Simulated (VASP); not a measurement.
# SmO (F-43m) in VASP: further runs, part 2 of 2

VASP 6.6.1. The steps go on from the part before.

## (3) Single point, PBEsol, collinear spin, ferromagnetic start (volume scaled by 1.040)

The input, INCAR:

```
SYSTEM = SmO
ALGO = Normal
EDIFF = 1E-6
ENCUT = 520
GGA = PS
ISIF = 2
ISMEAR = 0
ISPIN = 2
LASPH = .True.
LCHARG = .False.
LMAXMIX = 6
LORBIT = 11
LREAL = .False.
LWAVE = .False.
MAGMOM = 5.9 0
NBANDS = 22
NELM = 150
PREC = Accurate
SIGMA = 0.05
```

The input, KPOINTS:

```
k-points
0
Gamma
  10 10 10
  0 0 0
```

The input, POSCAR:

```
SmO
1.0
    0.0000000000      2.7155349873      2.7155349873
    2.7155349873      0.0000000000      2.7155349873
    2.7155349873      2.7155349873      0.0000000000
Sm O
1 1
Direct
    0.0000000000      0.0000000000      0.0000000000
    0.2500000000      0.2500000000      0.2500000000
```

Potentials or basis: VASP PAW PBE potentials, release 64 (Sm, O).

The run is started by

```
$ cat potpaw_PBE.64/Sm/POTCAR potpaw_PBE.64/O/POTCAR > POTCAR
$ mpirun -np 1 vasp_std > vasp.out
```

OUTCAR:

```text
SYSTEM = SmO
   EDIFF = 1E-6
   ENCUT = 520
   GGA = PS
   ISIF = 2
   ISMEAR = 0
   ISPIN = 2
   LASPH = .True.
   LORBIT = 11
   LREAL = .False.
   NELM = 150
   PREC = Accurate

 ion  position               nearest neighbor table
   1  0.000  0.000  0.000-   2 2.35   2 2.35   2 2.35   2 2.35
   2  0.250  0.250  0.250-   1 2.35   1 2.35   1 2.35   1 2.35

  LATTYP: Found a face centered cubic cell.
 ALAT       =     5.4310699746

  Lattice vectors:

 A1 = (   0.0000000000,   2.7155349873,   2.7155349873)
 A2 = (   2.7155349873,   0.0000000000,   2.7155349873)
 A3 = (   2.7155349873,   2.7155349873,   0.0000000000)

Analysis of symmetry for initial positions (statically):
=====================================================================
 Subroutine PRICEL returns:
 Original cell was already a primitive cell.

 Routine SETGRP: Setting up the symmetry group for a
 face centered cubic supercell.

 Subroutine GETGRP returns: Found 24 space group operations
 (whereof 24 operations were pure point group operations)
 out of a pool of 48 trial point group operations.

The static configuration has the point symmetry T_d .

Analysis of symmetry for dynamics (positions and initial velocities):
=====================================================================
 Subroutine PRICEL returns:
 Original cell was already a primitive cell.

 Routine SETGRP: Setting up the symmetry group for a
 face centered cubic supercell.

 Subroutine GETGRP returns: Found 24 space group operations
 (whereof 24 operations were pure point group operations)
 out of a pool of 48 trial point group operations.

The dynamic configuration has the point symmetry T_d .

Analysis of structural, dynamic, and magnetic symmetry:
=====================================================================
 Subroutine PRICEL returns:
 Original cell was already a primitive cell.

 Routine SETGRP: Setting up the symmetry group for a
 face centered cubic supercell.

[... 143 lines left out ...]
 number of electron      21.9999994 magnetization       5.9772407

 Free energy of the ion-electron system (eV)
  ---------------------------------------------------
  ext. energy  EPLUGINS =         0.00000000
  ---------------------------------------------------
  free energy    TOTEN  =       -20.47581676 eV

  energy without entropy =      -20.45576961  energy(sigma->0) =      -20.46579318

 E-fermi :   3.4948     XC(G=0): -10.1096

 val. band max:        3.4945369517   @ k =  -0.2000   0.1000   0.0000
 cond. band min:       3.4950751663   @ k =   0.3000   0.2000   0.0000
 fundamental gap:      0.0005382146
 Fermi energy:         3.4947603724

 spin component 1

 k-point     1 :       0.0000    0.0000    0.0000
  band No.  band energies     occupation
      1     -36.3595      1.00000
      2     -15.7255      1.00000
      3     -15.7255      1.00000
      4     -15.7255      1.00000
      5     -14.9954      1.00000
      6      -1.4709      1.00000
[... 589 lines left out ...]
     21      10.0609      0.00000
     22      13.7753      0.00000

 [... further k-points ...]

 spin component 2

 k-point     1 :       0.0000    0.0000    0.0000
  band No.  band energies     occupation
      1     -33.8209      1.00000
      2     -15.0518      1.00000
      3     -13.7944      1.00000
      4     -13.7944      1.00000
      5     -13.7944      1.00000
      6      -1.3488      1.00000
[... 589 lines left out ...]
     21      11.2080      0.00000
     22      14.9234      0.00000

 [... further k-points ...]
[... 5 lines left out ...]
  --------------------------------------------------------------------------------------
  -------------------------------------------------------------------------------------
  Total       -0.7778705     -0.7778705     -0.7778705      0.0000000      0.0000000      0.0000000
  in kB      -31.1187188    -31.1187188    -31.1187188      0.0000000      0.0000000      0.0000000
  external PRESSURE =     -31.1187188 kB  Pullay stress =       0.0000000 kB

 VOLUME and BASIS-vectors are now :
 -----------------------------------------------------------------------------
  energy-cutoff  :      520.00
  volume of cell :       40.05
      direct lattice vectors                 reciprocal lattice vectors
     0.000000000  2.715534987  2.715534987    -0.184125781  0.184125781  0.184125781
     2.715534987  0.000000000  2.715534987     0.184125781 -0.184125781  0.184125781
     2.715534987  2.715534987  0.000000000     0.184125781  0.184125781 -0.184125781

 POSITION                                       TOTAL-FORCE (eV/Angst)
 -----------------------------------------------------------------------------------
      0.00000      0.00000      0.00000        -0.000000     -0.000000     -0.000000
      1.35777      1.35777      1.35777         0.000000      0.000000      0.000000
 -----------------------------------------------------------------------------------
    total drift:                               -0.000000     -0.000000      0.000000

  FREE ENERGIE OF THE ION-ELECTRON SYSTEM (eV)
  ---------------------------------------------------
  free  energy   TOTEN  =       -20.4758167551 eV

  energy  without entropy=      -20.4557696095  energy(sigma->0) =      -20.46579318

 total charge

# of ion       s       p       d       f       tot
--------------------------------------------------
    1        2.032   5.655   0.457   5.503  13.648
    2        1.561   3.411   0.000   0.000   4.972
--------------------------------------------------
tot          3.593   9.067   0.457   5.503  18.620

 magnetization (x)

# of ion       s       p       d       f       tot
--------------------------------------------------
    1       -0.004  -0.070   0.121   5.425   5.472
    2       -0.003  -0.081   0.000   0.000  -0.084
--------------------------------------------------
tot         -0.008  -0.151   0.121   5.425   5.388
```

stdout:

```text
POSCAR found type information on POSCAR SmO
 POSCAR found :  2 types and       2 ions
 scaLAPACK will be used
 -----------------------------------------------------------------------------
|                                                                             |
|                                                                             |
|     You enforced a specific xc type in the INCAR file but a different       |
|     I HOPE YOU KNOW WHAT YOU ARE DOING!                                     |
|                                                                             |
 -----------------------------------------------------------------------------

 LDA part: xc-table for (Slater+PW92), standard interpolation
 POSCAR, INCAR and KPOINTS ok, starting setup
 FFT: planning ... GRIDC
 FFT: planning ... GRID_SOFT
 FFT: planning ... GRID
 WAVECAR not read
 entering main loop
```

It took 65 s on 1 thread of Intel Xeon 6975P-C (Granite Rapids), shared host; peak memory 0.24 GiB.

What came out:

```yaml
Free_energy: -20.4758 eV
Pressure: -3.1 GPa
Band_gap_on_the_k_mesh: zero (filled and empty bands overlap)
Net_moment: 5.98 μB per cell
Site_moments: Sm +5.47; O -0.08 μB
Valence_electrons_inside_the_program's_atomic_spheres: Sm 13.65; O 4.97
```

Levels at points of the mesh, in eV from the Fermi level:
Spin up:
```tsv
k point	band 12	band 13	band 14	band 15	band 16	band 17
(0.00, 0.00, 0.00)	-0.13	-0.12	-0.12	-0.12	0.54	3.74
(0.50, 0.00, 0.00)	-0.19	-0.12	-0.02	-0.02	1.57	3.55
(0.50, 0.50, 0.00)	-0.16	-0.14	0.00	0.00	0.48	2.01
```
Spin down:
```tsv
k point	band 6	band 7	band 8	band 9	band 10	band 11
(0.00, 0.00, 0.00)	-4.84	-4.84	-4.84	-0.42	3.45	3.45
(0.50, 0.00, 0.00)	-4.40	-4.40	-4.18	1.90	3.03	3.43
(0.50, 0.50, 0.00)	-5.30	-3.60	-3.60	1.65	2.04	3.65
```

Caveat: the magnetic or orbital state may not be the lowest; the PAW data sets were made with another functional, which shifts forces and pressure a little; spin-orbit coupling is left out, which moves the levels of the heavy elements; without U or exact exchange the f levels are misplaced, which can shift volumes. The state reached can hang on the start; a lower one may exist.

## (4) Single point, PBEsol, collinear spin, ferromagnetic start (volume scaled by 0.980)

The input, INCAR:

```
PREC = Accurate
ENCUT = 520
EDIFF = 1E-7
ISMEAR = 0
SIGMA = 0.05
LREAL = False
LASPH = True
NELM = 150
ALGO = Normal
ISIF = 2
LWAVE = False
LCHARG = False
ISPIN = 2
MAGMOM = 5.89 0
LORBIT = 11
LMAXMIX = 6
GGA = PS
NBANDS = 22
```

The input, KPOINTS:

```
regular mesh
0
Gamma
  10 10 10
```

The input, POSCAR:

```
SmO
1.0
    0.0000000000      2.6622754138      2.6622754138
    2.6622754138      0.0000000000      2.6622754138
    2.6622754138      2.6622754138      0.0000000000
Sm O
1 1
Direct
    0.0000000000      0.0000000000      0.0000000000
    0.2500000000      0.2500000000      0.2500000000
```

The run is started by

```
$ cat potpaw_PBE.64/Sm/POTCAR potpaw_PBE.64/O/POTCAR > POTCAR
$ mpirun -np 1 vasp_std > vasp.out
```

It took 66 s on 1 thread of Intel Xeon 6975P-C (Granite Rapids), shared host; peak memory 0.23 GiB.

The run converged. Its results:

* Free energy: -20.4852 eV
* Pressure: 1.8 GPa
* Band gap on the k mesh: zero (filled and empty bands overlap)
* Net moment: 5.98 μB per cell
* Site moments: Sm +5.47; O -0.09 μB
* Valence electrons inside the program's atomic spheres: Sm 13.70; O 5.00

Levels at points of the mesh, in eV from the Fermi level:
Spin up:
| k point | band 11 | band 12 | band 13 | band 14 | band 15 | band 16 | band 17 | band 18 |
| --- | --- | --- | --- | --- | --- | --- | --- | --- |
| (0.00, 0.00, 0.00) | -0.15 | -0.15 | -0.10 | -0.10 | -0.10 | 0.60 | 3.81 | 3.81 |
| (0.50, 0.00, 0.00) | -0.27 | -0.24 | -0.10 | -0.03 | -0.03 | 1.63 | 3.65 | 3.65 |
| (0.50, 0.50, 0.00) | -0.21 | -0.16 | -0.16 | 0.00 | 0.00 | 0.50 | 2.04 | 5.74 |
Spin down:
```tsv
k point	band 4	band 5	band 6	band 7	band 8	band 9	band 10	band 11	band 12	band 13
(0.00, 0.00, 0.00)	-17.24	-17.24	-5.16	-5.16	-5.16	-0.39	3.44	3.44	3.44	3.96
(0.50, 0.00, 0.00)	-17.41	-16.12	-4.65	-4.65	-4.30	1.89	3.00	3.39	3.39	3.78
(0.50, 0.50, 0.00)	-17.69	-15.59	-5.61	-3.73	-3.73	1.67	1.99	3.58	3.63	3.63
```

Caveat: the magnetic or orbital state may not be the lowest; the PAW data sets were made with another functional, which shifts forces and pressure a little; spin-orbit coupling is left out, which moves the levels of the heavy elements; without U or exact exchange the f levels are misplaced, which can shift volumes. The state reached can hang on the start; a lower one may exist.

## (5) The runs side by side

| cell | gap on the mesh (eV) | pressure (GPa) | moment (μB) |
| --- | --- | --- | --- |
| a = 3.945 Å, angles 60.0°, 2 atoms | none | -8.0 | 5.97 |
| a = 3.840 Å, angles 60.0°, 2 atoms | none | -3.1 | 5.98 |
| a = 3.765 Å, angles 60.0°, 2 atoms | none | 1.8 | 5.98 |

Alike in all rows: task single point; level PBEsol; potentials or basis VASP PAW PBE potentials, release 64 (Sm, O); spin collinear, ferromagnetic start; k mesh 10 × 10 × 10; cutoff (eV) 520; smearing gaussian 0.05 eV.

Caveats: the magnetic or orbital state may not be the lowest; the PAW data sets were made with another functional, which shifts forces and pressure a little; spin-orbit coupling is left out, which moves the levels of the heavy elements; without U or exact exchange the f levels are misplaced, which can shift volumes.

Absolute energies hang on the potentials; compare differences alone.
